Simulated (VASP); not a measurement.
# GaBAs2: relaxation of cell and atoms with PBE

The system is GaBAs2.

```
CELL_PARAMETERS angstrom
0.00000 2.63180 -2.63180
-2.63180 2.63180 0.00000
2.63180 5.26359 2.63180
ATOMIC_POSITIONS crystal
Ga 0.00000 0.00000 0.00000
B 0.50000 0.50000 0.50000
As 0.62500 0.62500 0.12500
As 0.12500 0.12500 0.62500
```

The cell comes from a database or a generator and needn't be the stable form of this composition.

```
Program                : VASP 6.6.1
Task                   : relaxation of cell and atoms
Functional             : PBE
Potentials or basis    : VASP PAW PBE potentials, release 64 (Ga_d, B, As)
Cutoff                 : 600 eV
k mesh                 : 8 × 8 × 8
Occupations            : gaussian, width 0.02 eV
Spin                   : no spin polarisation
Further INCAR settings : ALGO = Fast; EDIFF = 1e-07; IBRION = 2; EDIFFG = -0.01; NSW = 40; ISIF = 3
```

```
Relaxed volume                         : 18.67 Å³/atom
Relaxed cell                           : a = 3.729 Å, b = 3.729 Å, c = 6.563 Å, α = 73.50°, β = 73.50°, γ = 60.00°
Space group after relaxing (to 0.05 Å) : R3m (No. 160)
Energy gained by relaxing              : 151.7 meV/atom
Ionic steps                            : 11
Pressure after relaxing                : 0.0 GPa
Largest force after relaxing           : 0.009 eV/Å
Band gap on the k mesh                 : 0.19 eV, direct
```

Forces in eV/Å, atoms in the order of the input:
```
Ga   0.001  0.001  0.001
B    0.004  0.004  0.004
As   0.000  0.000  0.000
As  -0.005 -0.005 -0.005
```

Step by step:
```
step  energy change (eV)  largest force (eV/Å)  pressure (GPa)  volume (Å³)
   1              0.0000                3.2297            4.96        72.91
   2             -0.5113                0.8089           -4.06        79.04
   3             -0.5130                0.9450           -3.71        78.65
   4             -0.5917                0.3260            0.38        74.64
   5             -0.5952                0.1805           -0.42        75.28
   6             -0.6050                0.1727            0.17        74.61
   7             -0.6052                0.1762            0.27        74.49
   8             -0.6068                0.0430           -0.03        74.70
   9             -0.6068                0.0317            0.01        74.68
  10             -0.6068                0.0347           -0.02        74.68
  11             -0.6068                0.0090           -0.02        74.67
```

Final structure:
```
Ga B As
1.0
     0.00000    2.63694   -2.63694
    -2.63694    2.63694    0.00000
     2.70064    5.33758    2.70064
Ga B As
1 1 2
Direct
  0.00080 0.00080 0.99760
  0.50188 0.50188 0.49436
  0.61378 0.61378 0.15866
  0.13354 0.13354 0.59938
```

Levels at points of the mesh, in eV from the valence-band top:
| k point | band 11 | band 12 | band 13 | band 14 | band 15 | band 16 |
| --- | --- | --- | --- | --- | --- | --- |
| (0.00, 0.00, 0.00) | -0.88 | 0.00 | 0.00 | 0.19 | 1.49 | 2.51 |
| (0.50, 0.00, 0.00) | -4.29 | -3.63 | -2.12 | 1.01 | 2.50 | 4.07 |
| (0.50, 0.50, 0.00) | -3.86 | -2.04 | -1.51 | 0.36 | 0.86 | 1.19 |
| (0.00, 0.00, 0.50) | -2.14 | -0.46 | -0.46 | 0.34 | 2.57 | 3.11 |

Wall time 13 min on 1 thread of Intel(R) Xeon(R) Platinum 8488C (Sapphire Rapids), on a shared host, peak memory 0.3 GiB.

A k mesh can miss the band edges. Expect the measured gap to be larger: semilocal functionals such as PBE lack the derivative discontinuity.
